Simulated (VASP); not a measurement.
A run of VASP 6.6.1 is set up as follows.

File INCAR:

```
PREC     = Accurate       # precision mode
ENCUT    = 520            # plane-wave cutoff, eV
EDIFF    = 1E-7           # SCF threshold, eV
ISMEAR   = 0              # smearing method
SIGMA    = 0.1            # smearing width, eV
LREAL    = F              # projectors in reciprocal space
LASPH    = T              # aspherical terms in the spheres
NELM     = 100            # most SCF steps
ALGO     = Fast           # electronic algorithm
ISIF     = 2              # what is computed and relaxed
LWAVE    = F              # write WAVECAR
LCHARG   = F              # write CHGCAR
LDIPOL   = T            
IDIPOL   = 3            
DIPOL    = 0.5 0.5 0.500
GGA      = PE             # functional
IVDW     = 12             # dispersion correction
NBANDS   = 28             # bands
```

The input KPOINTS:

```
regular mesh
0
Gamma
  15 15 1
```

Contents of POSCAR:

```
Ta2NF2
1.0
    2.9333786680      0.0000000000      0.0000000000
   -1.4666893340      2.5403804454      0.0000000000
    0.0000000000      0.0000000000     34.0000000000
Ta N F
2 1 2
Direct
    0.3333333333      0.6666666667      0.5401059779
    0.6666666667      0.3333333333      0.4598940221
    0.0000000000      0.0000000000      0.5000000000
    0.0000000000      0.0000000000      0.5843111938
    0.0000000000      0.0000000000      0.4156888062
```

Potentials or basis: VASP PAW PBE potentials, release 64 (Ta_pv, N, F).

The run is started by

```console
$ cat potpaw_PBE.64/Ta_pv/POTCAR potpaw_PBE.64/N/POTCAR potpaw_PBE.64/F/POTCAR > POTCAR
$ mpirun -np 1 vasp_std > vasp.out
```

(1) Predict the largest force.

(2) What does it give for the dispersion energy per atom?

(3) Estimate the band gap on the k mesh.

## Answers

(1) 0.074 eV/Å.

(2) -0.236 eV.

(3) none (metal or under the smearing width).

Caveat: an odd number of electrons without spin polarisation forces a metal; a magnetic or distorted state may lie lower.

Cost: the PBE+D3(BJ) single point behind this (5 atoms in its input) took 2.4 min (wall time) on one MPI rank of Intel Xeon 6975P-C (Granite Rapids). The host was shared, so the time is rough.
